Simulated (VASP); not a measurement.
Calculation: MS2 meta-GGA, VASP's PBE PAW potentials (set 64) (plane waves; VASP).

Input for VASP

INCAR:
```
! general
SYSTEM =Ag2O
PREC   =Accurate
ENCUT  =520
LREAL  =.False.
LASPH  =.True.

! electronic loop
EDIFF  =1E-7
NELM   =100
ALGO   =Normal
LMAXMIX=4
LMIXTAU=.True.

! smearing
ISMEAR =0
SIGMA  =0.05

! functional
METAGGA=MS2

! ions
ISIF   =2

! output
LWAVE  =.False.
LCHARG =.False.
```

### KPOINTS
```
kpoints
0
gamma
5 5 5
0 0 0
```

### POSCAR
```
Ag2O
4.8173810
  1.0000000445   0.0000000000   0.0000000000
  0.0000000000   1.0000000445   0.0000000000
  0.0000000000   0.0000000000   1.0000000445
Ag O
4 2
Cart
  0.7500000334   0.2500000111   0.7500000334
  0.2500000111   0.7500000334   0.7500000334
  0.7500000334   0.7500000334   0.2500000111
  0.2500000111   0.2500000111   0.2500000111
  0.0000000000   0.0000000000   0.0000000000
  0.5000000223   0.5000000223   0.5000000223
```

POTCAR, in this order: Ag O (PBE.64 set). Program: vasp_std.

Output of the run:

OSZICAR:
```
       N       E                     dE             d eps       ncg     rms          rms(c)
DAV:   1     0.345556000424E+03    0.34556E+03   -0.26539E+04   660   0.153E+03
DAV:   2    -0.389117748644E+02   -0.38447E+03   -0.37281E+03   710   0.345E+02
DAV:   3    -0.640572337757E+02   -0.25145E+02   -0.24863E+02   758   0.900E+01
DAV:   4    -0.643972748598E+02   -0.34004E+00   -0.33909E+00   734   0.113E+01
DAV:   5    -0.644005341273E+02   -0.32593E-02   -0.32578E-02   749   0.106E+00    0.287E+01
DAV:   6    -0.202187861511E+02    0.44182E+02   -0.12606E+02   745   0.999E+01    0.197E+01
DAV:   7    -0.157300280806E+02    0.44888E+01   -0.87971E+00   676   0.248E+01    0.136E+01
DAV:   8    -0.155264768418E+02    0.20355E+00   -0.45670E+00   662   0.172E+01    0.434E+00
DAV:   9    -0.151142370776E+02    0.41224E+00   -0.86066E-01   662   0.915E+00    0.211E+00
DAV:  10    -0.155035599248E+02   -0.38932E+00   -0.63675E-01   660   0.850E+00    0.108E+00
DAV:  11    -0.150777398697E+02    0.42582E+00   -0.54756E-01   660   0.771E+00    0.537E-01
DAV:  12    -0.150833268106E+02   -0.55869E-02   -0.12257E-02   717   0.782E-01    0.361E-01
DAV:  13    -0.150803426356E+02    0.29842E-02   -0.18886E-04   713   0.109E-01    0.440E-01
DAV:  14    -0.150862895455E+02   -0.59469E-02   -0.33136E-03   662   0.553E-01    0.305E-01
DAV:  15    -0.150861158085E+02    0.17374E-03   -0.12433E-03   792   0.293E-01    0.276E-01
DAV:  16    -0.150861503807E+02   -0.34572E-04   -0.19310E-04   667   0.884E-02    0.225E-01
DAV:  17    -0.150861306819E+02    0.19699E-04   -0.62209E-05   695   0.521E-02    0.156E-01
DAV:  18    -0.150860507947E+02    0.79887E-04   -0.13015E-04   750   0.713E-02    0.825E-02
DAV:  19    -0.150860494223E+02    0.13724E-05   -0.31123E-05   676   0.387E-02    0.461E-02
DAV:  20    -0.150860413656E+02    0.80567E-05   -0.22148E-05   734   0.332E-02    0.226E-02
DAV:  21    -0.150860433746E+02   -0.20090E-05   -0.54253E-06   667   0.174E-02    0.102E-02
DAV:  22    -0.150860435435E+02   -0.16888E-06   -0.23936E-06   739   0.114E-02    0.273E-03
DAV:  23    -0.150860440148E+02   -0.47136E-06   -0.26693E-07   542   0.382E-03    0.704E-04
DAV:  24    -0.150860441072E+02   -0.92303E-07   -0.39165E-08   334   0.146E-03
   1 F= -.15086044E+02 E0= -.15085699E+02  d E =-.690859E-03
```

**OUTCAR**
```
------------------------ aborting loop because EDIFF is reached ----------------------------------------
  FORCE on cell =-STRESS in cart. coord.  units (eV):
  Direction    XX          YY          ZZ          XY          YZ          ZX
  --------------------------------------------------------------------------------------
  Total       -2.9412501     -2.9412501     -2.9412501      0.0000000      0.0000000      0.0000000
  in kB      -42.1511566    -42.1511566    -42.1511566      0.0000000      0.0000000      0.0000000
  external PRESSURE =     -42.1511566 kB  Pullay stress =       0.0000000 kB
  volume of cell :      111.80
      direct lattice vectors                 reciprocal lattice vectors
     4.817381215  0.000000000  0.000000000     0.207581662  0.000000000  0.000000000
     0.000000000  4.817381215  0.000000000     0.000000000  0.207581662  0.000000000
     0.000000000  0.000000000  4.817381215     0.000000000  0.000000000  0.207581662
 POSITION                                       TOTAL-FORCE (eV/Angst)
 -----------------------------------------------------------------------------------
      3.61304      1.20435      3.61304         0.000000      0.000000      0.000000
      1.20435      3.61304      3.61304        -0.000000      0.000000     -0.000000
      3.61304      3.61304      1.20435        -0.000000     -0.000000      0.000000
      1.20435      1.20435      1.20435         0.000000     -0.000000     -0.000000
      0.00000      0.00000      0.00000         0.000000     -0.000000      0.000000
      2.40869      2.40869      2.40869         0.000000     -0.000000      0.000000
 -----------------------------------------------------------------------------------
    total drift:                                0.000000      0.000000      0.000000
  FREE ENERGIE OF THE ION-ELECTRON SYSTEM (eV)
  ---------------------------------------------------
  free  energy   TOTEN  =       -15.0860441072 eV

  energy  without entropy=      -15.0853532486  energy(sigma->0) =      -15.08569868
```
(Selected blocks of OUTCAR.)

The compound is Ag2O in the cuprite structure. This cell is one point of a volume scan, at 1.06 of the reference volume.
